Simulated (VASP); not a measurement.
## Antimonene and its bilayer

What are the lattice, gap and band positions of antimonene, and what does a second sheet change?

Program: VASP 6.6.1. Level of theory: r2SCAN with rVV10; plane waves and PAW (Sb). Results are calculated unless marked as measured.

### 1. The starting structure

The cell holds 2 atoms: 2 Sb. Cell: a = 4.120 Å, b = 4.120 Å, c = 22.000 Å, α = 90.0°, β = 90.0°, γ = 120.0°. Vacuum lies along c.

Coordinates:

```xyz
2
Lattice="4.1200 0.0000 0.0000 -2.0600 3.5680 0.0000 0.0000 0.0000 22.0000" Properties=species:S:1:pos:R:3
Sb    0.0000    2.3787   10.1800
Sb    2.0600    1.1893   11.8200
```

### 2. Relaxing the monolayer

The sheet's cell relaxes in its plane with the atoms, while the vacuum is kept.

The input, INCAR:

```
SYSTEM = Sb
PREC = Normal
ENCUT = 350
EDIFF = 1E-06
NELM = 120
ISMEAR = 0
SIGMA = 0.03
LREAL = .FALSE.
ALGO = Normal
METAGGA = R2SCAN
LUSE_VDW = .TRUE.
IVDW_NL = 2
BPARAM = 11.95
CPARAM = 0.0093
LASPH = .TRUE.
NBANDS = 11
LORBIT = 11
LWAVE = .FALSE.
LCHARG = .FALSE.
KPAR = 4
IBRION = 2
NSW = 50
ISIF = 3
EDIFFG = -0.015
POTIM = 0.4
IDIPOL = 3
LDIPOL = .TRUE.
DIPOL = 0.5 0.5 0.5
LATTICE_CONSTRAINTS = .TRUE. .TRUE. .FALSE.
```

The input, POSCAR:

```
Sb
1.0
    4.1200000000      0.0000000000      0.0000000000
   -2.0600000000      3.5680246636      0.0000000000
    0.0000000000      0.0000000000     22.0000000000
Sb
2
Direct
    0.3333333333      0.6666666667      0.4627272727
    0.6666666667      0.3333333333      0.5372727273
```

The input, KPOINTS:

```
Automatic mesh
0
Gamma
9 9 1
0 0 0
```

The projector-augmented-wave data sets are Sb (PBE family, release 64).

Started as:

```console
$ mpirun -np 4 vasp_std
```

What it wrote:

```text
[banner, memory and clock lines left out]
running    4 mpi-ranks, on    1 nodes
 distrk:  each k-point on    1 cores,    4 groups
 distr:  one band on    1 cores,    1 groups

 POSCAR found type information on POSCAR Sb
 POSCAR found :  1 types and       2 ions
|                                                                             |
|               ----> ADVICE to this user running VASP <----                  |
|                                                                             |
|     You have switched on vdW-DFT.                                           |
|     This routine was written and supplied by Jiri Klimes. We recommend      |
|     that you carefully read and cite the following publications:            |
|       J. Klimes, D.R. Bowler, A. Michelides                                 |
|          J. Phys.: Cond Matt. 22 022201 (2010)                              |
|       J. Klimes, D.R. Bowler, A. Michelides                                 |
|          Phys. Rev. B. 83, 195131 (2011)                                    |
|     and references therein.                                                 |
|                                                                             |

|                                                                             |
|               ----> ADVICE to this user running VASP <----                  |
|                                                                             |
|     You enforced a specific xc type in the INCAR file but a different       |
|     [... a line on the potential file left out ...]
|     I HOPE YOU KNOW WHAT YOU ARE DOING!                                     |
|                                                                             |

 LDA part: xc-table for (None), standard interpolation
 POSCAR, INCAR and KPOINTS ok, starting setup
 FFT: planning ... GRIDC
 FFT: planning ... GRID_SOFT
 FFT: planning ... GRID
 WAVECAR not read
 entering main loop
       N       E                     dE             d eps       ncg     rms          rms(c)
Total rVV10 correction in eV:      0.5224307    18.5834237
Total rVV10 correction in eV:      0.5224307    18.5834237
Total rVV10 correction in eV:      0.5224307    18.5834237
Total rVV10 correction in eV:      0.5224307    18.5834237
DAV:   1     0.522344413095E+01    0.52234E+01   -0.21971E+03   264   0.419E+02
DAV:   2    -0.482711056450E+02   -0.53495E+02   -0.51117E+02   410   0.862E+01
DAV:   3    -0.519026260954E+02   -0.36315E+01   -0.36245E+01   359   0.286E+01
DAV:   4    -0.519681568843E+02   -0.65531E-01   -0.65526E-01   325   0.490E+00
DAV:   5    -0.519700180123E+02   -0.18611E-02   -0.18611E-02   327   0.968E-01    0.264E+00
Total rVV10 correction in eV:      0.5242624    18.5840224
Total rVV10 correction in eV:      0.5242624    18.5840224
Total rVV10 correction in eV:      0.5242624    18.5840224
Total rVV10 correction in eV:      0.5242624    18.5840224
DAV:   6    -0.506768413646E+02    0.12932E+01   -0.21836E-01   309   0.296E+00    0.192E+00
Total rVV10 correction in eV:      0.5328357    18.5850824
Total rVV10 correction in eV:      0.5328357    18.5850824
Total rVV10 correction in eV:      0.5328357    18.5850824
Total rVV10 correction in eV:      0.5328357    18.5850824
DAV:   7    -0.506834140233E+02   -0.65727E-02   -0.61288E-02   315   0.156E+00    0.589E-01
Total rVV10 correction in eV:      0.5308058    18.5847851
Total rVV10 correction in eV:      0.5308058    18.5847851
Total rVV10 correction in eV:      0.5308058    18.5847851
Total rVV10 correction in eV:      0.5308058    18.5847851
DAV:   8    -0.506839909426E+02   -0.57692E-03   -0.55699E-03   287   0.468E-01    0.950E-02
Total rVV10 correction in eV:      0.5320874    18.5848733
Total rVV10 correction in eV:      0.5320874    18.5848733
Total rVV10 correction in eV:      0.5320874    18.5848733
Total rVV10 correction in eV:      0.5320874    18.5848733
DAV:   9    -0.506848993960E+02   -0.90845E-03   -0.12926E-03   315   0.229E-01    0.305E-02
Total rVV10 correction in eV:      0.5324103    18.5848035
Total rVV10 correction in eV:      0.5324103    18.5848035
Total rVV10 correction in eV:      0.5324103    18.5848035
Total rVV10 correction in eV:      0.5324103    18.5848035
DAV:  10    -0.506851462424E+02   -0.24685E-03   -0.11744E-04   334   0.700E-02    0.198E-02
Total rVV10 correction in eV:      0.5333240    18.5844891
Total rVV10 correction in eV:      0.5333240    18.5844891
Total rVV10 correction in eV:      0.5333240    18.5844891
Total rVV10 correction in eV:      0.5333240    18.5844891
DAV:  11    -0.506858706434E+02   -0.72440E-03   -0.50931E-04   284   0.128E-01    0.111E-02
Total rVV10 correction in eV:      0.5333645    18.5844046
Total rVV10 correction in eV:      0.5333645    18.5844046
Total rVV10 correction in eV:      0.5333645    18.5844046
Total rVV10 correction in eV:      0.5333645    18.5844046
DAV:  12    -0.506859290634E+02   -0.58420E-04   -0.79442E-06   332   0.188E-02    0.973E-03
Total rVV10 correction in eV:      0.5338115    18.5838578
Total rVV10 correction in eV:      0.5338115    18.5838578
Total rVV10 correction in eV:      0.5338115    18.5838578
Total rVV10 correction in eV:      0.5338115    18.5838578
DAV:  13    -0.506863944278E+02   -0.46536E-03   -0.20413E-04   273   0.853E-02    0.680E-03
Total rVV10 correction in eV:      0.5338455    18.5838144
Total rVV10 correction in eV:      0.5338455    18.5838144
Total rVV10 correction in eV:      0.5338455    18.5838144
Total rVV10 correction in eV:      0.5338455    18.5838144
DAV:  14    -0.506864251412E+02   -0.30713E-04   -0.33997E-06   335   0.122E-02    0.222E-03
Total rVV10 correction in eV:      0.5339338    18.5835513
Total rVV10 correction in eV:      0.5339338    18.5835513
Total rVV10 correction in eV:      0.5339338    18.5835513
Total rVV10 correction in eV:      0.5339338    18.5835513
DAV:  15    -0.506865881117E+02   -0.16297E-03   -0.59150E-05   267   0.377E-02    0.123E-03
Total rVV10 correction in eV:      0.5339516    18.5834757
Total rVV10 correction in eV:      0.5339516    18.5834757
Total rVV10 correction in eV:      0.5339516    18.5834757
Total rVV10 correction in eV:      0.5339516    18.5834757
DAV:  16    -0.506866227457E+02   -0.34634E-04   -0.15186E-05   281   0.186E-02    0.435E-04
Total rVV10 correction in eV:      0.5339595    18.5834368
Total rVV10 correction in eV:      0.5339595    18.5834368
Total rVV10 correction in eV:      0.5339595    18.5834368
Total rVV10 correction in eV:      0.5339595    18.5834368
DAV:  17    -0.506866359417E+02   -0.13196E-04   -0.36410E-06   314   0.977E-03    0.197E-04
Total rVV10 correction in eV:      0.5339581    18.5834208
[...]
Total rVV10 correction in eV:      0.5339575    18.5834185
Total rVV10 correction in eV:      0.5339575    18.5834185
Total rVV10 correction in eV:      0.5339575    18.5834185
DAV:  19    -0.506866417104E+02   -0.89686E-06   -0.10629E-07   329   0.281E-03
Total rVV10 correction in eV:      0.5339570    18.5834197
Total rVV10 correction in eV:      0.5339570    18.5834197
Total rVV10 correction in eV:      0.5339570    18.5834197
Total rVV10 correction in eV:      0.5339570    18.5834197
Total rVV10 correction in eV:      0.5339573    18.5834188
Total rVV10 correction in eV:      0.5339573    18.5834188
Total rVV10 correction in eV:      0.5339573    18.5834188
Total rVV10 correction in eV:      0.5339573    18.5834188
   1 F= -.50686642E+02 E0= -.50686642E+02  d E =-.506866E+02
 curvature:   0.00 expect dE= 0.000E+00 dE for cont linesearch  0.000E+00
 trial: gam= 0.00000 g(F)=  0.336E-02 g(S)=  0.135E-01 ort = 0.000E+00 (trialstep = 0.100E+01)
 search vector abs. value=  0.169E-01
 bond charge predicted
       N       E                     dE             d eps       ncg     rms          rms(c)
Total rVV10 correction in eV:      0.5329392    18.5834187
Total rVV10 correction in eV:      0.5329392    18.5834187
Total rVV10 correction in eV:      0.5329392    18.5834187
Total rVV10 correction in eV:      0.5329392    18.5834187
DAV:   1    -0.506953701436E+02   -0.87293E-02   -0.33675E-01   293   0.282E+00    0.360E-01
Total rVV10 correction in eV:      0.5317605    18.5834326
Total rVV10 correction in eV:      0.5317605    18.5834326
Total rVV10 correction in eV:      0.5317605    18.5834326
Total rVV10 correction in eV:      0.5317605    18.5834326
DAV:   2    -0.506950619890E+02    0.30815E-03   -0.12957E-02   282   0.669E-01    0.234E-01
Total rVV10 correction in eV:      0.5299382    18.5834420
Total rVV10 correction in eV:      0.5299382    18.5834420
Total rVV10 correction in eV:      0.5299382    18.5834420
Total rVV10 correction in eV:      0.5299382    18.5834420
DAV:   3    -0.506933287430E+02    0.17332E-02   -0.36140E-03   293   0.302E-01    0.357E-02
Total rVV10 correction in eV:      0.5299424    18.5834452
Total rVV10 correction in eV:      0.5299424    18.5834452
Total rVV10 correction in eV:      0.5299424    18.5834452
Total rVV10 correction in eV:      0.5299424    18.5834452
DAV:   4    -0.506933616572E+02   -0.32914E-04   -0.87615E-05   287   0.631E-02    0.272E-02
Total rVV10 correction in eV:      0.5297992    18.5834516
Total rVV10 correction in eV:      0.5297992    18.5834516
Total rVV10 correction in eV:      0.5297992    18.5834516
Total rVV10 correction in eV:      0.5297992    18.5834516
DAV:   5    -0.506933882657E+02   -0.26609E-04   -0.22262E-05   264   0.325E-02    0.905E-03
Total rVV10 correction in eV:      0.5296855    18.5834546
Total rVV10 correction in eV:      0.5296855    18.5834546
Total rVV10 correction in eV:      0.5296855    18.5834546
Total rVV10 correction in eV:      0.5296855    18.5834546
DAV:   6    -0.506934040083E+02   -0.15743E-04   -0.10219E-05   293   0.212E-02    0.133E-03
Total rVV10 correction in eV:      0.5296565    18.5834502
Total rVV10 correction in eV:      0.5296565    18.5834502
Total rVV10 correction in eV:      0.5296565    18.5834502
Total rVV10 correction in eV:      0.5296565    18.5834502
DAV:   7    -0.506934104005E+02   -0.63922E-05   -0.18456E-06   288   0.953E-03    0.500E-04
Total rVV10 correction in eV:      0.5296515    18.5834448
Total rVV10 correction in eV:      0.5296515    18.5834448
Total rVV10 correction in eV:      0.5296515    18.5834448
Total rVV10 correction in eV:      0.5296515    18.5834448
DAV:   8    -0.506934123294E+02   -0.19289E-05   -0.44113E-07   291   0.545E-03    0.338E-04
Total rVV10 correction in eV:      0.5296462    18.5834347
Total rVV10 correction in eV:      0.5296462    18.5834347
Total rVV10 correction in eV:      0.5296462    18.5834347
Total rVV10 correction in eV:      0.5296462    18.5834347
DAV:   9    -0.506934163866E+02   -0.40572E-05   -0.61332E-07   288   0.539E-03    0.139E-04
Total rVV10 correction in eV:      0.5296445    18.5834262
Total rVV10 correction in eV:      0.5296445    18.5834262
Total rVV10 correction in eV:      0.5296445    18.5834262
Total rVV10 correction in eV:      0.5296445    18.5834262
DAV:  10    -0.506934190628E+02   -0.26762E-05   -0.42893E-07   320   0.454E-03    0.146E-04
Total rVV10 correction in eV:      0.5296460    18.5834221
Total rVV10 correction in eV:      0.5296460    18.5834221
Total rVV10 correction in eV:      0.5296460    18.5834221
Total rVV10 correction in eV:      0.5296460    18.5834221
DAV:  11    -0.506934197354E+02   -0.67260E-06   -0.73448E-08   301   0.224E-03
Total rVV10 correction in eV:      0.5296464    18.5834194
Total rVV10 correction in eV:      0.5296464    18.5834194
Total rVV10 correction in eV:      0.5296464    18.5834194
Total rVV10 correction in eV:      0.5296464    18.5834194
Total rVV10 correction in eV:      0.5296464    18.5834206
Total rVV10 correction in eV:      0.5296464    18.5834206
Total rVV10 correction in eV:      0.5296464    18.5834206
Total rVV10 correction in eV:      0.5296464    18.5834206
   2 F= -.50693420E+02 E0= -.50693420E+02  d E =-.677803E-02
[...]
3 F= -.50693749E+02 E0= -.50693749E+02  d E =-.710769E-02
[...]
4 F= -.50693747E+02 E0= -.50693747E+02  d E =-.710563E-02
[...]
5 F= -.50693887E+02 E0= -.50693887E+02  d E =-.140029E-03
 trial-energy change:   -0.000140  1 .order   -0.000137   -0.000169   -0.000105
 step:   2.5304(harm=  2.5304)  dis= 0.00395  next Energy=   -50.693969 (dE=-0.222E-03)
 bond charge predicted
       N       E                     dE             d eps       ncg     rms          rms(c)
Total rVV10 correction in eV:      0.5300775    18.5834350
Total rVV10 correction in eV:      0.5300775    18.5834350
Total rVV10 correction in eV:      0.5300775    18.5834350
Total rVV10 correction in eV:      0.5300775    18.5834350
DAV:   1    -0.506940059534E+02   -0.11883E-03   -0.57799E-03   288   0.397E-01    0.386E-02
Total rVV10 correction in eV:      0.5299229    18.5834469
Total rVV10 correction in eV:      0.5299229    18.5834469
Total rVV10 correction in eV:      0.5299229    18.5834469
Total rVV10 correction in eV:      0.5299229    18.5834469
DAV:   2    -0.506939779233E+02    0.28030E-04   -0.20430E-04   286   0.882E-02    0.224E-02
Total rVV10 correction in eV:      0.5297975    18.5834511
Total rVV10 correction in eV:      0.5297975    18.5834511
Total rVV10 correction in eV:      0.5297975    18.5834511
Total rVV10 correction in eV:      0.5297975    18.5834511
DAV:   3    -0.506939540838E+02    0.23840E-04   -0.31810E-05   302   0.315E-02    0.932E-03
Total rVV10 correction in eV:      0.5297063    18.5834535
Total rVV10 correction in eV:      0.5297063    18.5834535
Total rVV10 correction in eV:      0.5297063    18.5834535
Total rVV10 correction in eV:      0.5297063    18.5834535
DAV:   4    -0.506939480217E+02    0.60621E-05   -0.13859E-05   264   0.206E-02    0.357E-03
Total rVV10 correction in eV:      0.5296974    18.5834511
Total rVV10 correction in eV:      0.5296974    18.5834511
Total rVV10 correction in eV:      0.5296974    18.5834511
Total rVV10 correction in eV:      0.5296974    18.5834511
DAV:   5    -0.506939483235E+02   -0.30180E-06   -0.11929E-06   282   0.792E-03
Total rVV10 correction in eV:      0.5297164    18.5834196
Total rVV10 correction in eV:      0.5297164    18.5834196
Total rVV10 correction in eV:      0.5297164    18.5834196
Total rVV10 correction in eV:      0.5297164    18.5834196
Total rVV10 correction in eV:      0.5296998    18.5834489
Total rVV10 correction in eV:      0.5296998    18.5834489
Total rVV10 correction in eV:      0.5296998    18.5834489
Total rVV10 correction in eV:      0.5296998    18.5834489
   6 F= -.50693948E+02 E0= -.50693948E+02  d E =-.200982E-03
 curvature:  -1.27 expect dE=-0.135E-04 dE for cont linesearch -0.480E-05
 trial: gam= 0.00000 g(F)=  0.923E-05 g(S)=  0.137E-05 ort =-0.258E-04 (trialstep = 0.128E+01)
 search vector abs. value=  0.106E-04
 reached required accuracy - stopping structural energy minimisation
```

Run time: 3.6 min. Hardware: 4 MPI ranks of Intel Xeon Platinum 8559C (Emerald Rapids), shared host; peak memory 1.5 GiB.

The logs omit lines about the potential files and the build; timing stands in the text.

OUTCAR, selected parts (step 2):

```text
ion  position               nearest neighbor table
   1  0.333  0.667  0.463-   2 2.89   2 2.89   2 2.89
   2  0.667  0.333  0.537-   1 2.89   1 2.89   1 2.89

  LATTYP: Found a hexagonal cell.
 ALAT       =     4.1200000000
 C/A-ratio  =     5.3398058252

 Subroutine GETGRP returns: Found 12 space group operations
 (whereof 12 operations were pure point group operations)

The static configuration has the point symmetry D_3d.

 Found     12 irreducible k-points:

   k-points           NKPTS =     12   k-points in BZ     NKDIM =     12   number of bands    NBANDS=     11

   dimension x,y,z NGX =    20 NGY =   20 NGZ =  108
   dimension x,y,z NGXF=    40 NGYF=   40 NGZF=  216

   ENCUT  =  350.0 eV  25.72 Ry    5.07 a.u.   6.28  6.28 33.56*2*pi/ulx,y,z

   NELECT =      10.0000    total number of electrons

 k-points in reciprocal lattice and weights: Automatic mesh
   0.00000000  0.00000000  0.00000000       0.012
   0.11111111  0.00000000  0.00000000       0.074
   0.22222222  0.00000000  0.00000000       0.074
   0.33333333  0.00000000  0.00000000       0.074
   0.44444444  0.00000000  0.00000000       0.074
   0.11111111  0.11111111  0.00000000       0.074
   0.22222222  0.11111111  0.00000000       0.148
   0.33333333  0.11111111  0.00000000       0.148
   0.44444444  0.11111111  0.00000000       0.074
   0.22222222  0.22222222  0.00000000       0.074
   0.33333333  0.22222222  0.00000000       0.148
   0.33333333  0.33333333  0.00000000       0.025

 dipolmoment           0.000000      0.000000      0.000000 electrons x Angstroem

 average (electrostatic) potential at core
       1-100.1124       2-100.1124

 E-fermi :  -2.6834

 k-point     1 :       0.0000    0.0000    0.0000
  band No.  band energies     occupation
      1     -14.7916      2.00000
      2      -9.3462      2.00000
      3      -3.5393      2.00000
      4      -2.8636      2.00000
      5      -2.8636      2.00000
      6      -0.8337      0.00000
      7       0.1557      0.00000
      8       0.1557      0.00000
      9       1.9191      0.00000
     10       2.1063      0.00000
    ...

 k-point     2 :       0.1111    0.0000    0.0000
  band No.  band energies     occupation
      1     -14.6485      2.00000
      2      -9.3315      2.00000
      3      -4.0026      2.00000
      4      -3.4799      2.00000
      5      -3.1746      2.00000
      6      -0.4803      0.00000
      7       0.3870      0.00000
      8       0.4532      0.00000
      9       2.0978      0.00000
     10       2.2533      0.00000
    ...

 k-point     3 :       0.2222    0.0000    0.0000
  band No.  band energies     occupation
      1     -14.2276      2.00000
      2      -9.4159      2.00000
      3      -5.4345      2.00000
      4      -3.7605      2.00000
      5      -3.4214      2.00000
      6      -1.1612      0.00000
      7       0.8779      0.00000
      8       1.0601      0.00000
      9       2.4361      0.00000
     10       2.7050      0.00000
    ...

  Total       -0.0059541     -0.0059541     -0.0273657      0.0000000      0.0000000      0.0000000
  in kB       -0.0301561     -0.0301561     -0.1386014      0.0000000      0.0000000      0.0000000
  external PRESSURE =      -0.0663045 kB  Pullay stress =       0.0000000 kB

  energy-cutoff  :      350.00
  volume of cell :      316.34
      direct lattice vectors                 reciprocal lattice vectors
     4.074723026  0.000000000  0.000000000     0.245415454  0.141690678  0.000000000
    -2.037361513  3.528813654  0.000000000     0.000000000  0.283381356  0.000000000
     0.000000000  0.000000000 22.000000000     0.000000000  0.000000000  0.045454545

 POSITION                                       TOTAL-FORCE (eV/Angst)
 -----------------------------------------------------------------------------------
     -0.00000      2.35254     10.18257        -0.000000      0.000000      0.010937
      2.03736      1.17627     11.81743         0.000000     -0.000000     -0.010937
 -----------------------------------------------------------------------------------
    total drift:                                0.000000     -0.000000     -0.000000

  FREE ENERGIE OF THE ION-ELECTRON SYSTEM (eV)
  ---------------------------------------------------
  free  energy   TOTEN  =       -50.6939483235 eV

  energy  without entropy=      -50.6939483235  energy(sigma->0) =      -50.69394832

 reached required accuracy - stopping structural energy minimisation

 vacuum level on the upper side and lower side of the slab         2.258         2.258

 total charge
# of ion       s       p       d       tot
------------------------------------------
    1        1.187   1.180   0.029   2.397
    2        1.187   1.180   0.029   2.397
--------------------------------------------------
tot          2.375   2.361   0.058   4.793

[... 3 further parts left out ...]
```

The gap is read on the k-mesh alone, so it is an upper bound where the band edges lie off the mesh. The PAW data sets were made with PBE, which is usual practice but a small mismatch for other functionals. The run keeps the 12 symmetry operations of its start, so it cannot find a distortion of lower symmetry.

(Part 1 of 8 ends here.)

[Lines on the potential files, build, host, timing and source positions are cut from VASP's logs without a mark.]

[Logs are printed without paths, hosts, clocks, repeated set-up lines and the standing remarks that a program may print on its own settings, such as how far it seeks lower states.]

[Hosts, paths, dates, database ids (printed as entryN), source tags and the programs' standing remarks are cut or masked in the printed files.]

[Runs that stopped without an error message from VASP are left out.]

[In band tables of VASP the shares of atoms and orbitals are scaled to a sum of 1 inside the atoms' spheres.]
